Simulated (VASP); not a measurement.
# Mn2Ga5 in VASP: single point with PBE

Aim: the single point of Mn2Ga5 with PBE.

Everything below comes from runs of VASP 6.6.1. Logs are shortened: lines on timing, memory, paths and dates and some standing lists are left out, and cuts for length are marked.

## Step 1: The slab as given

The cell holds a slab with vacuum, 14 atoms: a = 2.673 Å, b = 8.726 Å, c = 21.089 Å, α = 90.00°, β = 90.00°, γ = 90.04°.

The cell was built by a generator and needn't be a form met in nature.

## Step 2: Single point, PBE

Input file INCAR:

```
  PREC = Accurate
  ENCUT = 520
  EDIFF = 1E-6
  ISMEAR = -1
  SIGMA = 0.1
  LREAL = F
  LASPH = T
  NELM = 100
  ALGO = Fast
  ISIF = 2
  LWAVE = F
  LCHARG = F
  GGA = PE
  NBANDS = 104
```

Input file KPOINTS:

```
Automatic mesh
0
Gamma
  7 2 1
  0.5 0.5 0
```

Input file POSCAR:

```
Mn2Ga5
1.0
   -2.6728920000      0.0000000000      0.0000000000
    0.0054880000      8.7260960000      0.0000000000
    0.0000000000      0.0000000000    -21.0892160000
Ga Mn
10 4
Direct
    0.0262860000      0.0064020000      0.8420920000
    0.9924870000      0.4974460000      0.6309620000
    0.9524030000      0.9465300000      0.9788210000
    0.0205960000      0.7994150000      0.6555930000
    0.0183670000      0.0703500000      0.7204010000
    0.9919790000      0.2061530000      0.6111450000
    0.0109450000      0.5734690000      0.7590380000
    0.0167540000      0.7016270000      0.8687090000
    0.9587560000      0.4528150000      0.9251990000
    0.0339270000      0.3004100000      0.8181980000
    0.5391380000      0.8139530000      0.7744980000
    0.5655490000      0.3310660000      0.7071560000
    0.5052650000      0.1813240000      0.9138840000
    0.5198720000      0.6836990000      0.9755010000
```

Potentials or basis: VASP PAW PBE potentials, release 64 (Ga_d, Mn_pv).

The run is started by

```
$ cat potpaw_PBE.64/Ga_d/POTCAR potpaw_PBE.64/Mn_pv/POTCAR > POTCAR
$ mpirun -np 1 vasp_std > vasp.out
```

OUTCAR:

```text
PREC = Accurate
   ENCUT = 520
   EDIFF = 1E-6
   ISMEAR = -1
   LREAL = F
   LASPH = T
   NELM = 100
   ISIF = 2
   GGA = PE

 ion  position               nearest neighbor table
   1  0.026  0.006  0.842-  13 2.50  11 2.56  13 2.56  11 2.60  10 2.61   5 2.63   8 2.72
   2  0.992  0.497  0.631-  12 2.45   6 2.58  12 2.65   4 2.69   7 2.78
   3  0.952  0.947  0.979-  14 2.57  13 2.74  14 2.75  13 2.87
   4  0.021  0.799  0.656-   2 2.69   5 2.73  11 2.82  11 2.87
   5  0.018  0.070  0.720-   6 2.59  12 2.59   1 2.63  12 2.72   4 2.73  11 2.82  11 2.87  10 2.88

   6  0.992  0.206  0.611-  12 2.57   2 2.58   5 2.59  12 2.76
   7  0.011  0.573  0.759-  11 2.47  11 2.55   8 2.57  12 2.66  10 2.69   2 2.78  12 2.81
   8  0.017  0.702  0.869-   9 2.48  11 2.56   7 2.57  11 2.62  14 2.62  14 2.63   1 2.72
   9  0.959  0.453  0.925-   8 2.48  14 2.56  10 2.63  13 2.67  14 2.73  13 2.79
  10  0.034  0.300  0.818-  13 2.60   1 2.61   9 2.63  12 2.67  13 2.67   7 2.69  12 2.75   5 2.88

  11  0.539  0.814  0.774-   7 2.47   7 2.55   8 2.56   1 2.56   1 2.60   8 2.62   5 2.82   4 2.82
                             4 2.87   5 2.87
  12  0.566  0.331  0.707-   2 2.45   6 2.57   5 2.59   2 2.65   7 2.66  10 2.67   5 2.72  10 2.75
                             6 2.76   7 2.81
  13  0.505  0.181  0.914-   1 2.50   1 2.56  10 2.60   9 2.67  10 2.67   3 2.74   9 2.79   3 2.87

  14  0.520  0.684  0.976-   9 2.56   3 2.57   8 2.62   8 2.63   9 2.73   3 2.75

  LATTYP: Found a simple monoclinic cell.
 ALAT       =     2.6728920000
 B/A-ratio  =     7.8900367093
 C/A-ratio  =     3.2646652860
 COS(beta)  =    -0.0006289180

  Lattice vectors:

 A1 = (  -2.6728920000,   0.0000000000,   0.0000000000)
 A2 = (   0.0000000000,   0.0000000000,  21.0892160000)
 A3 = (   0.0054880000,   8.7260960000,   0.0000000000)

Analysis of symmetry for initial positions (statically):
=====================================================================
 Subroutine PRICEL returns:
 Original cell was already a primitive cell.

 Routine SETGRP: Setting up the symmetry group for a
 simple monoclinic supercell.

 Subroutine GETGRP returns: Found  1 space group operations
 (whereof  1 operations were pure point group operations)
 out of a pool of  4 trial point group operations.

The static configuration has the point symmetry C_1 .

Analysis of symmetry for dynamics (positions and initial velocities):
=====================================================================
 Subroutine PRICEL returns:
 Original cell was already a primitive cell.

 Routine SETGRP: Setting up the symmetry group for a
 simple monoclinic supercell.

 Subroutine GETGRP returns: Found  1 space group operations
 (whereof  1 operations were pure point group operations)
 out of a pool of  4 trial point group operations.

The dynamic configuration has the point symmetry C_1 .

 Subroutine INISYM returns: Found  1 space group operations
 (whereof  1 operations are pure point group operations),
 and found     1 'primitive' translations

----------------------------------------------------------------------------------------

                                     Primitive cell

  volume of cell :     491.8830

  direct lattice vectors                    reciprocal lattice vectors
    -2.672892000  0.000000000  0.000000000    -0.374126601  0.000235295  0.000000000
     0.005488000  8.726096000  0.000000000     0.000000000  0.114598785  0.000000000
     0.000000000  0.000000000-21.089216000     0.000000000  0.000000000 -0.047417600

  length of vectors
     2.672892000  8.726097726 21.089216000     0.374126675  0.114598785  0.047417600

  position of ions in fractional coordinates (direct lattice)
     0.026286000  0.006402000  0.842092000
     0.992487000  0.497446000  0.630962000
     0.952403000  0.946530000  0.978821000
     0.020596000  0.799415000  0.655593000
     0.018367000  0.070350000  0.720401000
     0.991979000  0.206153000  0.611145000
     0.010945000  0.573469000  0.759038000
     0.016754000  0.701627000  0.868709000
     0.958756000  0.452815000  0.925199000
     0.033927000  0.300410000  0.818198000
     0.539138000  0.813953000  0.774498000
     0.565549000  0.331066000  0.707156000
     0.505265000  0.181324000  0.913884000
     0.519872000  0.683699000  0.975501000

  ion indices of the primitive-cell ions
   primitive index   ion index
                 1           1
                 2           2
                 3           3
                 4           4
                 5           5
                 6           6
                 7           7
                 8           8
                 9           9
                10          10
                11          11
                12          12
                13          13
                14          14

----------------------------------------------------------------------------------------

 KPOINTS: Automatic mesh

Automatic generation of k-mesh.
 Grid dimensions read from file:
 generate k-points for:    7    2    1

 Generating k-lattice:

  Cartesian coordinates                     Fractional coordinates (reciprocal lattice)
    -0.053446657  0.000033614  0.000000000     0.142857143  0.000000000  0.000000000
     0.000000000  0.057299393  0.000000000     0.000000000  0.500000000  0.000000000
     0.000000000  0.000000000 -0.047417600     0.000000000  0.000000000  1.000000000

  Length of vectors
     0.053446668  0.057299393  0.047417600

  Shift w.r.t. Gamma in fractional coordinates (k-lattice)
     0.500000000  0.500000000  0.000000000

 Subroutine IBZKPT returns following result:
 ===========================================

 Found      7 irreducible k-points:

 Following reciprocal coordinates:
            Coordinates               Weight
  0.071429  0.250000  0.000000      2.000000
  0.214286  0.250000  0.000000      2.000000
  0.357143  0.250000  0.000000      2.000000
  0.500000  0.250000  0.000000      2.000000
 -0.357143  0.250000  0.000000      2.000000
 -0.214286  0.250000  0.000000      2.000000
 -0.071429  0.250000  0.000000      2.000000
   k-points           NKPTS =      7   k-points in BZ     NKDIM =      7   number of bands    NBANDS=    104
   number of dos      NEDOS =    301   number of ions     NIONS =     14
   total plane-waves  NPLWV = 224000
   dimension x,y,z NGX =    20 NGY =   70 NGZ =  160
   dimension x,y,z NGXF=    40 NGYF=  140 NGZF=  320
   ions per type =              10   4
   NGX,Y,Z   is equivalent  to a cutoff of  12.44, 13.34, 12.61 a.u.
   NGXF,Y,Z  is equivalent  to a cutoff of  24.88, 26.67, 25.23 a.u.
 SYSTEM =  unknown system
   PREC   = accura    normal or accurate (medium, high low for compatibility)
   ISTART =      0    job   : 0-new  1-cont  2-samecut
   ICHARG =      2    charge: 1-file 2-atom 10-const
   ISPIN  =      1    spin polarized calculation?
   LNONCOLLINEAR =      F non collinear calculations
   LSORBIT =      F    spin-orbit coupling
   LASPH  =      T    aspherical Exc in radial PAW
   ENCUT  =  520.0 eV  38.22 Ry    6.18 a.u.   4.97 16.22 39.21*2*pi/ulx,y,z
   NELM   =    100;   NELMIN=  2; NELMDL= -5     # of ELM steps
   EDIFF  = 0.1E-05   stopping-criterion for ELM
   LREAL  =      F    real-space projection
   EDIFFG = 0.1E-04   stopping-criterion for IOM
   NSW    =      0    number of steps for IOM
   IBRION =     -1    ionic relax: 0-MD 1-quasi-New 2-CG
   NFREE  =      0    steps in history (QN), initial steepest desc. (CG)
   ISIF   =      2    stress and relaxation
   ISYM   =      2    0-nonsym 1-usesym 2-fastsym
   POTIM  = 0.5000    time-step for ionic-motion
   TEBEG  =    0.0;   TEEND  =   0.0 temperature during run
   PSTRESS=    0.0 pullay stress
   NELECT =     182.0000    total number of electrons
   NUPDOWN=      -1.0000    fix difference up-down
   EMIN   =  10.00;   EMAX   =-10.00  energy-range for DOS
   EFERMI =   0.00;   METHOD = LEGACY
   ISMEAR =    -1;   SIGMA  =   0.10  broadening in eV -4-tet -1-fermi 0-gaus
   EFERMI_NEDOS =   21; number of points for ismear=-14 and -15
   IALGO  =     68    algorithm
   IMIX   =      4    mixing-type and parameters
     AMIX     =   0.40;   BMIX     =  1.00
     AMIX_MAG =   1.60;   BMIX_MAG =  1.00
  volume/ion in A,a.u.               =      35.13       237.10
  Fermi-wavevector in a.u.,A,eV,Ry     =   1.175289  2.220974 18.793786  1.381304
  Thomas-Fermi vector in A             =   2.311672
   LORBIT       =      0    0 simple, 1 ext, 2 COOP (PROOUT), +10 PAW based schemes
   GGA     = PE    functional components
   LHFCALC =     F    Hartree Fock is set to
   AEXX    =    0.0000 exact exchange contribution
   IVDW    =     0    specifies the selected vdW correction
   LEPSILON=     F    determine dielectric tensor
   LRPA    =     F    only Hartree local field effects (RPA)
 non-spin polarized calculation
 RMM-DIIS sequential band-by-band and
  energy-cutoff  :      520.00
  volume of cell :      491.88
 maximum number of plane-waves:     13312
   NGX =  9   NGY = 33   NGZ = 79

 number of electron     181.9999989 magnetization

 Free energy of the ion-electron system (eV)
  ---------------------------------------------------
  ext. energy  EPLUGINS =         0.00000000
  ---------------------------------------------------
  free energy    TOTEN  =       -61.11626967 eV

  energy without entropy =      -60.54783408  energy(sigma->0) =      -60.83205187

 E-fermi :   0.5488     XC(G=0):  -6.0534

 val. band max:        0.5408238961   @ k =   0.5000   0.2500   0.0000
 cond. band min:       0.6082700909   @ k =   0.0714   0.2500   0.0000
 fundamental gap:      0.0674461948
 Fermi energy:         0.5488406431

 k-point     1 :       0.0714    0.2500    0.0000
  band No.  band energies     occupation
      1     -47.1895      2.00000
      2     -47.1877      2.00000
      3     -47.1810      2.00000
      4     -47.1181      2.00000
      5     -47.1154      2.00000
      6     -47.1120      2.00000
[... 95 lines left out ...]
    102       2.5665      0.00000
    103       3.1226      0.00000

 k-point     2 :       0.2143    0.2500    0.0000
  band No.  band energies     occupation
      1     -47.2548      2.00000
      2     -47.2544      2.00000
      3     -47.2459      2.00000
      4     -47.1110      2.00000
      5     -47.1087      2.00000
      6     -47.1060      2.00000
[... 95 lines left out ...]
    102       3.1569      0.00000
    103       3.7049      0.00000

 k-point     3 :       0.3571    0.2500    0.0000
  band No.  band energies     occupation
      1     -47.3368      2.00000
      2     -47.3366      2.00000
      3     -47.3262      2.00000
      4     -47.1625      2.00000
      5     -47.1022      2.00000
      6     -47.1003      2.00000
[... 95 lines left out ...]
    102       2.8918      0.00000
    103       3.0614      0.00000

 k-point     4 :       0.5000    0.2500    0.0000
  band No.  band energies     occupation
      1     -47.3733      2.00000
      2     -47.3729      2.00000
      3     -47.3618      2.00000
      4     -47.1979      2.00000
      5     -47.0983      2.00000
      6     -47.0965      2.00000
[... 95 lines left out ...]
    102       2.3747      0.00000
    103       2.4241      0.00000

 k-point     5 :      -0.3571    0.2500    0.0000
  band No.  band energies     occupation
      1     -47.3368      2.00000
      2     -47.3366      2.00000
      3     -47.3262      2.00000
      4     -47.1625      2.00000
      5     -47.1022      2.00000
      6     -47.1003      2.00000
[... 95 lines left out ...]
    102       2.8945      0.00000
    103       3.1117      0.00000

 k-point     6 :      -0.2143    0.2500    0.0000
  band No.  band energies     occupation
      1     -47.2548      2.00000
      2     -47.2544      2.00000
      3     -47.2459      2.00000
      4     -47.1110      2.00000
      5     -47.1087      2.00000
      6     -47.1060      2.00000
[... 95 lines left out ...]
    102       3.1376      0.00000
    103       3.7046      0.00000

 k-point     7 :      -0.0714    0.2500    0.0000
  band No.  band energies     occupation
      1     -47.1895      2.00000
      2     -47.1877      2.00000
      3     -47.1810      2.00000
      4     -47.1181      2.00000
      5     -47.1154      2.00000
      6     -47.1120      2.00000
[... 95 lines left out ...]
    102       2.5623      0.00000
    103       3.1214      0.00000
 [bands above 103 left out]

------------------------ aborting loop because EDIFF is reached ----------------------------------------

  FORCE on cell =-STRESS in cart. coord.  units (eV):
  Direction    XX          YY          ZZ          XY          YZ          ZX
  --------------------------------------------------------------------------------------
  -------------------------------------------------------------------------------------
  Total      -10.2947382     -4.8228616     -1.0108564     -0.1722048      0.2282178     -0.1084045
  in kB      -33.5323551    -15.7091812     -3.2925943     -0.5609110      0.7433583     -0.3530986
  external PRESSURE =     -17.5113769 kB  Pullay stress =       0.0000000 kB

 VOLUME and BASIS-vectors are now :
 -----------------------------------------------------------------------------
  energy-cutoff  :      520.00
  volume of cell :      491.88
      direct lattice vectors                 reciprocal lattice vectors
    -2.672892000  0.000000000  0.000000000    -0.374126601  0.000235295  0.000000000
     0.005488000  8.726096000  0.000000000     0.000000000  0.114598785  0.000000000
     0.000000000  0.000000000-21.089216000     0.000000000  0.000000000 -0.047417600

 POSITION                                       TOTAL-FORCE (eV/Angst)
 -----------------------------------------------------------------------------------
     -0.07022      0.05586    -17.75906         0.063582     -0.379304     -0.521246
     -2.65008      4.34076    -13.30649        -0.200800      0.849286      0.273783
     -2.54048      8.25951    -20.64257        -0.227060      0.035548      0.464803
     -0.05066      6.97577    -13.82594        -0.018394      0.180148     -0.183152
     -0.04871      0.61388    -15.19269        -0.052131     -0.499743     -0.058042
     -2.65032      1.79891    -12.88857        -0.065540     -0.705720      0.707530
     -0.02611      5.00415    -16.00752        -0.133262     -0.700078      0.766623
     -0.04093      6.12246    -18.32039        -0.080065      0.824588     -0.647340
     -2.56017      3.95131    -19.51172        -0.168535     -1.044159     -1.427722
     -0.08903      2.62141    -17.25515         0.049142      0.261975      0.367605
     -1.43659      7.10263    -16.33356         0.228934      0.929148      0.220085
     -1.50983      2.88891    -14.91337         0.325602     -0.060279     -1.446770
     -1.34952      1.58225    -19.27310         0.036364     -0.004627      0.132168
     -1.38581      5.96602    -20.57255         0.242163      0.313216      1.351674
 -----------------------------------------------------------------------------------
    total drift:                               -0.003294      0.001185      0.001177

  FREE ENERGIE OF THE ION-ELECTRON SYSTEM (eV)
  ---------------------------------------------------
  free  energy   TOTEN  =       -61.1162696684 eV

  energy  without entropy=      -60.5478340782  energy(sigma->0) =      -60.83205187
```

It took 19 min on 1 thread of AMD EPYC 7R13 (Zen 3), shared host; peak memory 0.61 GiB.

What came out:

```yaml
Free_energy: -61.1163 eV
Largest_force: 1.777 eV/Å
Band_gap_on_the_k_mesh: none (metal or under the smearing width)
```

Forces in eV/Å, atoms in the order of the input:
```
Ga   0.064 -0.379 -0.521
Ga  -0.201  0.849  0.274
Ga  -0.227  0.036  0.465
Ga  -0.018  0.180 -0.183
Ga  -0.052 -0.500 -0.058
Ga  -0.066 -0.706  0.708
Ga  -0.133 -0.700  0.767
Ga  -0.080  0.825 -0.647
Ga  -0.169 -1.044 -1.428
Ga   0.049  0.262  0.368
Mn   0.229  0.929  0.220
Mn   0.326 -0.060 -1.447
Mn   0.036 -0.005  0.132
Mn   0.242  0.313  1.352
```

Caveat: the k mesh is coarse (spacing up to 0.36 Å⁻¹), so the values aren't converged. Spin polarisation is off, so any magnetic state and its effect on volume and gap are missing.
